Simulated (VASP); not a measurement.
Calculation: PBE GGA, VASP's PBE PAW potentials (set 64) (plane waves; VASP).

Input for VASP

File POSCAR:
```
In
1
   -1.6058150000     1.6233970000     2.4289540000
    1.6058150000    -1.6233970000     2.4289540000
    1.6058150000     1.6233970000    -2.4289540000
In
1
Direct
  0.0000000000   0.0000000000   0.0000000000
```

KPOINTS:
```
kpoints
0
G
 14 14 14
0 0 0
```

### INCAR
```
! general
SYSTEM =In
PREC   =Accurate
ENCUT  =520
LREAL  =.FALSE.
LASPH  =.TRUE.

! electronic loop
EDIFF  =1E-6
NELM   =100
ALGO   =Normal
LMAXMIX=4

! smearing
ISMEAR =1
SIGMA  =0.1

! functional
GGA    =PE

! ions
ISIF   =2

! output
LWAVE  =.FALSE.
LCHARG =.FALSE.
```

POTCAR, in this order: In (PBE.64 set). Program: vasp_std.

Output of the run:

**OSZICAR**
```
       N       E                     dE             d eps       ncg     rms          rms(c)
DAV:   1     0.118246294334E+01    0.11825E+01   -0.93113E+02  4305   0.368E+02
DAV:   2    -0.252181464967E+01   -0.37043E+01   -0.34349E+01  5915   0.357E+01
DAV:   3    -0.256747302617E+01   -0.45658E-01   -0.45490E-01  5365   0.425E+00
DAV:   4    -0.256754632183E+01   -0.73296E-04   -0.73292E-04  5600   0.194E-01
DAV:   5    -0.256754642214E+01   -0.10032E-06   -0.10044E-06  5245   0.555E-03    0.267E+00
DAV:   6    -0.254935116094E+01    0.18195E-01   -0.20120E-03  4635   0.253E-01    0.153E+00
DAV:   7    -0.253675778406E+01    0.12593E-01   -0.64750E-03  4485   0.435E-01    0.159E-01
DAV:   8    -0.253679263203E+01   -0.34848E-04   -0.19033E-04  5925   0.795E-02    0.204E-02
DAV:   9    -0.253679198156E+01    0.65047E-06   -0.58225E-06  4765   0.148E-02
   1 F= -.25367920E+01 E0= -.25367471E+01  d E =-.134691E-03
```

### OUTCAR
```
------------------------ aborting loop because EDIFF is reached ----------------------------------------
  FORCE on cell =-STRESS in cart. coord.  units (eV):
  Direction    XX          YY          ZZ          XY          YZ          ZX
  --------------------------------------------------------------------------------------
  Total        0.5777595      0.5685428      0.6568767     -0.0000000      0.0000000      0.0000000
  in kB       36.5475419     35.9645169     41.5522838     -0.0000000      0.0000000      0.0000000
  external PRESSURE =      38.0214476 kB  Pullay stress =       0.0000000 kB
  volume of cell :       25.33
      direct lattice vectors                 reciprocal lattice vectors
    -1.605815000  1.623397000  2.428954000     0.000000000  0.307996134  0.205849926
     1.605815000 -1.623397000  2.428954000     0.311368371  0.000000000  0.205849926
     1.605815000  1.623397000 -2.428954000     0.311368371  0.307996134  0.000000000
 POSITION                                       TOTAL-FORCE (eV/Angst)
 -----------------------------------------------------------------------------------
      0.00000      0.00000      0.00000         0.000000      0.000000      0.000000
 -----------------------------------------------------------------------------------
    total drift:                                0.000000     -0.000000      0.000000
  FREE ENERGIE OF THE ION-ELECTRON SYSTEM (eV)
  ---------------------------------------------------
  free  energy   TOTEN  =        -2.5367919816 eV

  energy  without entropy=       -2.5366572909  energy(sigma->0) =       -2.53674708
```
(Selected blocks of OUTCAR.)

The crystal is In in a body-centred orthorhombic cell (Immm), a slight distortion of its bct structure: the a and b axes differ by about 1%. The cell was not relaxed at this level. The run is one of a series of settings (ENCUT = 520, POTCAR In (PBE.64 set) against the base run), some of them coarse on purpose.
